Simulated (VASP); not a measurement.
Consider the following.

```yaml
crystal:
  lattice:
    - [3.78650, 0.00000, 0.00000]
    - [0.00000, 3.76766, 0.00000]
    - [0.00000, 0.00000, 3.78650]
  atoms:
    - { symbol: Tl, position: [0.00000, 0.00000, 0.00000] }
    - { symbol: Cl, position: [0.50000, 0.50000, 0.50000] }
```

Calculation: PBEsol GGA, VASP's PBE PAW potentials (set 64) (plane waves; VASP). Numerical set-up: 480 eV cut-off, 6×6×6 Γ-centred mesh, Gaussian smearing of 0.050 eV, potentials Tl_d Cl.

Task: Estimate the energy per atom (σ→0).

Result: 
| Property | Result |
|---|---|
| energy per atom (σ→0) | -3.234 eV/atom |

The compound is TlCl in the CsCl type structure. This cell was strained or had an atom moved on purpose.
